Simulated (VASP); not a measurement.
These are PBEsol GGA, VASP's PBE PAW potentials (set 64) (plane waves; VASP) values and carry that method's errors. Each cell was relaxed at this level.

Without a dispersion term in the relaxation, distances and binding between the weakly bound layers, chains or molecules are unreliable, and so is what depends on them.

Question: Which of these has an unstable (imaginary) mode at Γ?
(A) BeI2, Ibam (72)
(B) ZrPbO3, Amm2 (38)
(C) MgS, Fm-3m (225)
(D) MgI2, P-3m1 (164)

Answer: B, ZrPbO3, Amm2 (38). Its optical Γ-point modes are 71i, 73, 139, 175, 195, 196, 212, 254, 299, 504, 544, 557 cm⁻¹.
